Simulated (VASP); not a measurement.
# CsCaF3 (Pm-3m) in VASP: single point with r2SCAN

Aim: the single point of CsCaF3 with r2SCAN.

Everything below comes from runs of VASP 6.6.1. Logs are shortened: lines on timing, memory, paths and dates and some standing lists are left out, and cuts for length are marked.

**1. The cell of the first run**

Symmetry: Pm-3m, No. 221, cubic system. Conventional cell: a = 4.514 Å, b = 4.514 Å, c = 4.514 Å, α = 90.00°, β = 90.00°, γ = 90.00°. Within 3.0 Å of F (site symmetry 4/mmm) lie 2 Ca at 2.26 Å. Cs (site symmetry m-3m) has 12 F at 3.19 Å and 8 Ca at 3.91 Å within 4.2 Å. Within 3.0 Å of Ca (site symmetry m-3m) lie 6 F at 2.26 Å.

**2. Single point, r2SCAN**

The input, POSCAR:

```
CsCaF3
1.0
    4.5135040000      0.0000000000      0.0000000000
    0.0000000000      4.5135040000      0.0000000000
    0.0000000000      0.0000000000      4.5135040000
F Cs Ca
3 1 1
Direct
    0.0000000000      0.5000000000      0.5000000000
    0.5000000000      0.0000000000      0.5000000000
    0.5000000000      0.5000000000      0.0000000000
    0.0000000000      0.0000000000      0.0000000000
    0.5000000000      0.5000000000      0.5000000000
```

The input, INCAR.step1:

```
SYSTEM = CsCaF3
ALGO = Normal
EDIFF = 1E-5
ENCUT = 660
GGA = PE
GGA_COMPAT = .FALSE.
ISMEAR = -1
LASPH = .TRUE.
LCHARG = .FALSE.
LREAL = .FALSE.
LWAVE = .TRUE.
NBANDS = 28
NELM = 120
PREC = Accurate
SIGMA = 0.0114
```

The input, INCAR.step2:

```
SYSTEM = CsCaF3
ALGO = Normal
EDIFF = 1E-6
ENCUT = 660
GGA_COMPAT = .FALSE.
ISIF = 2
ISMEAR = -1
ISTART = 1
LASPH = .TRUE.
LCHARG = .FALSE.
LMIXTAU = .TRUE.
LREAL = .FALSE.
LWAVE = .FALSE.
METAGGA = R2SCAN
NBANDS = 28
NELM = 120
PREC = Accurate
SIGMA = 0.0114
```

The input, KPOINTS:

```
k-points
0
G
  6 6 6
  0 0 0
```

Potentials or basis: VASP PAW PBE potentials, release 64 (F, Cs_sv, Ca_sv).

Run with:

```bash
$ cat potpaw_PBE.64/F/POTCAR potpaw_PBE.64/Cs_sv/POTCAR potpaw_PBE.64/Ca_sv/POTCAR > POTCAR
$ cp INCAR.step1 INCAR
$ mpirun -np 1 vasp_std > vasp.out
$ cp INCAR.step2 INCAR
$ mpirun -np 1 vasp_std > vasp.out
```

OUTCAR:

```text
SYSTEM = CsCaF3
   EDIFF = 1E-6
   ENCUT = 660
   ISIF = 2
   ISMEAR = -1
   ISTART = 1
   LASPH = .TRUE.
   LREAL = .FALSE.
   METAGGA = R2SCAN
   NELM = 120
   PREC = Accurate

 ion  position               nearest neighbor table
   1  0.000  0.500  0.500-   5 2.26   5 2.26
   2  0.500  0.000  0.500-   5 2.26   5 2.26
   3  0.500  0.500  0.000-   5 2.26   5 2.26
   4  0.000  0.000  0.000-
   5  0.500  0.500  0.500-   1 2.26   2 2.26   3 2.26   3 2.26   2 2.26   1 2.26

  LATTYP: Found a simple cubic cell.
 ALAT       =     4.5135040000

  Lattice vectors:

 A1 = (   4.5135040000,   0.0000000000,   0.0000000000)
 A2 = (   0.0000000000,   4.5135040000,   0.0000000000)
 A3 = (   0.0000000000,   0.0000000000,   4.5135040000)

Analysis of symmetry for initial positions (statically):
=====================================================================
 Subroutine PRICEL returns:
 Original cell was already a primitive cell.

 Routine SETGRP: Setting up the symmetry group for a
 simple cubic supercell.

 Subroutine GETGRP returns: Found 48 space group operations
 (whereof 48 operations were pure point group operations)
 out of a pool of 48 trial point group operations.

The static configuration has the point symmetry O_h .

Analysis of symmetry for dynamics (positions and initial velocities):
=====================================================================
 Subroutine PRICEL returns:
 Original cell was already a primitive cell.

 Routine SETGRP: Setting up the symmetry group for a
 simple cubic supercell.

 Subroutine GETGRP returns: Found 48 space group operations
 (whereof 48 operations were pure point group operations)
 out of a pool of 48 trial point group operations.

The dynamic configuration has the point symmetry O_h .

 Subroutine INISYM returns: Found 48 space group operations
 (whereof 48 operations are pure point group operations),
 and found     1 'primitive' translations

----------------------------------------------------------------------------------------

                                     Primitive cell

  volume of cell :      91.9478

  direct lattice vectors                    reciprocal lattice vectors
     4.513504000  0.000000000  0.000000000     0.221557353  0.000000000  0.000000000
     0.000000000  4.513504000  0.000000000     0.000000000  0.221557353  0.000000000
     0.000000000  0.000000000  4.513504000     0.000000000  0.000000000  0.221557353

  length of vectors
     4.513504000  4.513504000  4.513504000     0.221557353  0.221557353  0.221557353

  position of ions in fractional coordinates (direct lattice)
     0.000000000  0.500000000  0.500000000
     0.500000000  0.000000000  0.500000000
     0.500000000  0.500000000  0.000000000
     0.000000000  0.000000000  0.000000000
     0.500000000  0.500000000  0.500000000

  ion indices of the primitive-cell ions
   primitive index   ion index
                 1           1
                 2           2
                 3           3
                 4           4
                 5           5

----------------------------------------------------------------------------------------

 KPOINTS: k-points

Automatic generation of k-mesh.
 Grid dimensions read from file:
 generate k-points for:    6    6    6

 Generating k-lattice:

  Cartesian coordinates                     Fractional coordinates (reciprocal lattice)
     0.036926226  0.000000000  0.000000000     0.166666667  0.000000000  0.000000000
     0.000000000  0.036926226  0.000000000     0.000000000  0.166666667  0.000000000
     0.000000000  0.000000000  0.036926226     0.000000000  0.000000000  0.166666667

  Length of vectors
     0.036926226  0.036926226  0.036926226

  Shift w.r.t. Gamma in fractional coordinates (k-lattice)
     0.000000000  0.000000000  0.000000000

 Subroutine IBZKPT returns following result:
 ===========================================

 Found     20 irreducible k-points:

 Following reciprocal coordinates:
            Coordinates               Weight
  0.000000  0.000000  0.000000      1.000000
  0.166667  0.000000  0.000000      6.000000
  0.333333  0.000000  0.000000      6.000000
  0.500000  0.000000  0.000000      3.000000
  0.166667  0.166667  0.000000     12.000000
  0.333333  0.166667  0.000000     24.000000
[... 12 lines left out ...]
  0.500000  0.500000  0.333333      6.000000
  0.500000  0.500000  0.500000      1.000000
   k-points           NKPTS =     20   k-points in BZ     NKDIM =     20   number of bands    NBANDS=     28
   number of dos      NEDOS =    301   number of ions     NIONS =      5
   total plane-waves  NPLWV =  64000
   dimension x,y,z NGX =    40 NGY =   40 NGZ =   40
   dimension x,y,z NGXF=    80 NGYF=   80 NGZF=   80
   ions per type =               3   1   1
   NGX,Y,Z   is equivalent  to a cutoff of  14.73, 14.73, 14.73 a.u.
   NGXF,Y,Z  is equivalent  to a cutoff of  29.47, 29.47, 29.47 a.u.
 SYSTEM =  CsCaF3
   PREC   = accura    normal or accurate (medium, high low for compatibility)
   ISTART =      1    job   : 0-new  1-cont  2-samecut
   ICHARG =      0    charge: 1-file 2-atom 10-const
   ISPIN  =      1    spin polarized calculation?
   LNONCOLLINEAR =      F non collinear calculations
   LSORBIT =      F    spin-orbit coupling
   LASPH  =      T    aspherical Exc in radial PAW
   ENCUT  =  660.0 eV  48.51 Ry    6.96 a.u.   9.45  9.45  9.45*2*pi/ulx,y,z
   NELM   =    120;   NELMIN=  2; NELMDL=  0     # of ELM steps
   EDIFF  = 0.1E-05   stopping-criterion for ELM
   LREAL  =      F    real-space projection
   EDIFFG = 0.1E-04   stopping-criterion for IOM
   NSW    =      0    number of steps for IOM
   IBRION =     -1    ionic relax: 0-MD 1-quasi-New 2-CG
   NFREE  =      0    steps in history (QN), initial steepest desc. (CG)
   ISIF   =      2    stress and relaxation
   ISYM   =      2    0-nonsym 1-usesym 2-fastsym
   POTIM  = 0.5000    time-step for ionic-motion
   TEBEG  =    0.0;   TEEND  =   0.0 temperature during run
   PSTRESS=    0.0 pullay stress
   NELECT =      40.0000    total number of electrons
   NUPDOWN=      -1.0000    fix difference up-down
   EMIN   =  10.00;   EMAX   =-10.00  energy-range for DOS
   EFERMI =   0.00;   METHOD = LEGACY
   ISMEAR =    -1;   SIGMA  =   0.01  broadening in eV -4-tet -1-fermi 0-gaus
   EFERMI_NEDOS =   21; number of points for ismear=-14 and -15
   IALGO  =     38    algorithm
   IMIX   =      4    mixing-type and parameters
     AMIX     =   0.40;   BMIX     =  1.00
     AMIX_MAG =   1.60;   BMIX_MAG =  1.00
  volume/ion in A,a.u.               =      18.39       124.10
  Fermi-wavevector in a.u.,A,eV,Ry     =   1.240455  2.344120 20.935672  1.538728
  Thomas-Fermi vector in A             =   2.374895
   LORBIT       =      0    0 simple, 1 ext, 2 COOP (PROOUT), +10 PAW based schemes
   METAGGA = R2SCAN    functional components
   LHFCALC =     F    Hartree Fock is set to
   AEXX    =    0.0000 exact exchange contribution
   IVDW    =     0    specifies the selected vdW correction
   LEPSILON=     F    determine dielectric tensor
   LRPA    =     F    only Hartree local field effects (RPA)
 non-spin polarized calculation
  energy-cutoff  :      660.00
  volume of cell :       91.95
 maximum number of plane-waves:      3575
 NGX is ok and might be reduce to    40
   NGX = 19   NGY = 19   NGZ = 19

 number of electron      39.9999972 magnetization

 Free energy of the ion-electron system (eV)
  ---------------------------------------------------
  ext. energy  EPLUGINS =         0.00000000
  ---------------------------------------------------
  free energy    TOTEN  =       -60.03278427 eV

  energy without entropy =      -60.03278427  energy(sigma->0) =      -60.03278427

 E-fermi :  -1.9114     XC(G=0):  -9.6441

 val. band max:       -2.2251006620   @ k =   0.5000   0.5000   0.5000
 cond. band min:       5.8179501453   @ k =   0.0000   0.0000   0.0000
 fundamental gap:      8.0430508073
 Fermi energy:        -1.9114147845

 k-point     1 :       0.0000    0.0000    0.0000
  band No.  band energies     occupation
      1     -39.0769      2.00000
      2     -22.5725      2.00000
      3     -22.4055      2.00000
      4     -22.4055      2.00000
      5     -19.8609      2.00000
      6     -19.3304      2.00000
[... 20 lines left out ...]
     27       9.6280      0.00000
     28       9.6280      0.00000

 k-point     2 :       0.1667    0.0000    0.0000
  band No.  band energies     occupation
      1     -39.0757      2.00000
      2     -22.6082      2.00000
      3     -22.4637      2.00000
      4     -22.4049      2.00000
      5     -19.8703      2.00000
      6     -19.3293      2.00000
[... 20 lines left out ...]
     27       9.5791      0.00000
     28       9.8975      0.00000

 k-point     3 :       0.3333    0.0000    0.0000
  band No.  band energies     occupation
      1     -39.0734      2.00000
      2     -22.7505      2.00000
      3     -22.4862      2.00000
      4     -22.4038      2.00000
      5     -19.8893      2.00000
      6     -19.3272      2.00000
[... 20 lines left out ...]
     27       9.4375      0.00000
     28       9.9302      0.00000

 k-point     4 :       0.5000    0.0000    0.0000
  band No.  band energies     occupation
      1     -39.0723      2.00000
      2     -22.8270      2.00000
      3     -22.4831      2.00000
      4     -22.4032      2.00000
      5     -19.8988      2.00000
      6     -19.3261      2.00000
[... 454 lines left out ...]
     27       9.8790      0.00000
     28      10.8096      0.00000

 k-point    19 :       0.5000    0.5000    0.3333
  band No.  band energies     occupation
      1     -39.0642      2.00000
      2     -22.8045      2.00000
      3     -22.8045      2.00000
      4     -22.7216      2.00000
      5     -19.8817      2.00000
      6     -18.8584      2.00000
[... 20 lines left out ...]
     27      10.2962      0.00000
     28      10.9515      0.00000

 k-point    20 :       0.5000    0.5000    0.5000
  band No.  band energies     occupation
      1     -39.0631      2.00000
      2     -22.8032      2.00000
      3     -22.8032      2.00000
      4     -22.8032      2.00000
      5     -19.8740      2.00000
      6     -18.7141      2.00000
[... 20 lines left out ...]
     27      11.2289      0.00000
     28      11.2289      0.00000

------------------------ aborting loop because EDIFF is reached ----------------------------------------

  FORCE on cell =-STRESS in cart. coord.  units (eV):
  Direction    XX          YY          ZZ          XY          YZ          ZX
  --------------------------------------------------------------------------------------
  -------------------------------------------------------------------------------------
  Total        0.1925379      0.1925379      0.1925379     -0.0000000      0.0000000     -0.0000000
  in kB        3.3549448      3.3549448      3.3549448     -0.0000000      0.0000000     -0.0000000
  external PRESSURE =       3.3549448 kB  Pullay stress =       0.0000000 kB

 VOLUME and BASIS-vectors are now :
 -----------------------------------------------------------------------------
  energy-cutoff  :      660.00
  volume of cell :       91.95
      direct lattice vectors                 reciprocal lattice vectors
     4.513504000  0.000000000  0.000000000     0.221557353  0.000000000  0.000000000
     0.000000000  4.513504000  0.000000000     0.000000000  0.221557353  0.000000000
     0.000000000  0.000000000  4.513504000     0.000000000  0.000000000  0.221557353

 POSITION                                       TOTAL-FORCE (eV/Angst)
 -----------------------------------------------------------------------------------
      0.00000      2.25675      2.25675         0.000000      0.000000      0.000000
      2.25675      0.00000      2.25675         0.000000      0.000000      0.000000
      2.25675      2.25675      0.00000         0.000000      0.000000      0.000000
      0.00000      0.00000      0.00000         0.000000      0.000000      0.000000
      2.25675      2.25675      2.25675         0.000000      0.000000      0.000000
 -----------------------------------------------------------------------------------
    total drift:                                0.000000      0.000000     -0.000000

  FREE ENERGIE OF THE ION-ELECTRON SYSTEM (eV)
  ---------------------------------------------------
  free  energy   TOTEN  =       -60.0327842743 eV

  energy  without entropy=      -60.0327842743  energy(sigma->0) =      -60.03278427
```

Wall time 3.6 min (1 thread of Intel Xeon 8481C, shared host); peak memory 0.3 GiB.

What came out:

```yaml
Free_energy: -60.0328 eV
Pressure: 0.3 GPa
Band_gap_on_the_k_mesh: 8.04 eV (least direct gap 8.06 eV)
```

Levels at points of the mesh, in eV from the valence-band top:
```csv
k point,band 18,band 19,band 20,band 21,band 22,band 23
"(0.00, 0.00, 0.00)",-0.02,-0.02,-0.02,8.04,8.83,8.83
"(0.50, 0.00, 0.00)",-0.38,-0.24,-0.24,9.57,9.80,9.85
"(0.50, 0.50, 0.00)",-0.17,-0.17,-0.01,9.60,9.92,9.92
"(0.50, 0.50, 0.50)",0.00,0.00,0.00,9.74,9.74,9.74
```

Caveat: the PAW data sets were made with another functional, which shifts forces and pressure a little; spin-orbit coupling is left out, which moves the levels of the heavy elements. A k mesh can miss the band edges.
